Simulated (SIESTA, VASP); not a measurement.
An input for SIESTA (GGA PBE, numerical atomic orbitals DZP, PseudoDojo PBE standard norm-conserving potentials (rewritten from UPF to PSML)):

```
# files in the folder: Si.psml Ni.psml (PseudoDojo PBE standard)
SystemName  Si2Ni
SystemLabel si2ni

NumberOfAtoms                3
NumberOfSpecies              2
%block ChemicalSpeciesLabel
  1 14 Si
  2 28 Ni
%endblock ChemicalSpeciesLabel
LatticeConstant              1.0 Ang
%block LatticeVectors
     0.000000000    2.693155000    2.693155000
     2.693155000    0.000000000    2.693155000
     2.693155000    2.693155000    0.000000000
%endblock LatticeVectors
AtomicCoordinatesFormat      Bohr
%block AtomicCoordinatesAndAtomicSpecies
     2.544662681    2.544662681    2.544662681  1
     7.633988042    7.633988042    7.633988042  1
     0.000000000    0.000000000    0.000000000  2
%endblock AtomicCoordinatesAndAtomicSpecies

XC.functional                GGA
XC.authors                   PBE
PAO.BasisSize                DZP
PAO.EnergyShift              0.01 Ry
MeshCutoff                   350 Ry
%block kgrid.MonkhorstPack
    9   0   0  0.0
    0   9   0  0.0
    0   0   9  0.0
%endblock kgrid.MonkhorstPack
OccupationFunction           MP
OccupationMPOrder            0
ElectronicTemperature        0.1 eV

MaxSCFIterations             150
SCF.Mixer.Method             Pulay
SCF.Mixer.Weight             0.2
SCF.Mixer.History            6
SCF.DM.Tolerance             1.0E-04
Diag.ParallelOverK           true
MD.TypeOfRun                 CG
MD.Steps                     40
MD.MaxForceTol               0.02 eV/Ang
MD.VariableCell              true
MD.MaxStressTol              0.05 GPa
WriteForces                  true
```

Problem. Write the VASP files for the same calculation.

Solution. One set of files that does it:

INCAR:
```
ALGO = Normal
EDIFF = 1E-6
EDIFFG = -0.01
ENCUT = 300
GGA = PE
IBRION = 2
ISIF = 3
ISMEAR = 0
LASPH = .True.
LCHARG = .False.
LMAXMIX = 4
LREAL = .False.
LWAVE = .False.
NELM = 100
NSW = 50
PREC = Accurate
SIGMA = 0.1
SYSTEM = Si2Ni
```

**POSCAR**
```
Si2Ni
5.386310
  0.0000000000   0.5000000000   0.5000000000
  0.5000000000   0.0000000000   0.5000000000
  0.5000000000   0.5000000000   0.0000000000
Si Ni
2 1
Cartesian
  0.2500000000   0.2500000000   0.2500000000
  0.7500000000   0.7500000000   0.7500000000
  0.0000000000   0.0000000000   0.0000000000
```

KPOINTS:
```
Automatic mesh
0
Gamma
9 9 9
0 0 0
```

POTCAR, in this order: Si Ni (PBE.64 set). Program: vasp_std.

Both are inputs of real runs that ended normally. What can't carry over is the choice of potentials or basis and its cut-off, and each code's defaults. The relaxation's stopping rules differ too: 0.02 eV/Å and at most 40 steps in SIESTA, 0.01 eV/Å and at most 50 in VASP. VASP keeps the starting cell's plane waves while the cell changes, so check the final cell with a restart or a higher ENCUT.

The structure comes from a computed database's Si2Ni entry (Fm-3m); how it stands against other phases isn't given here.
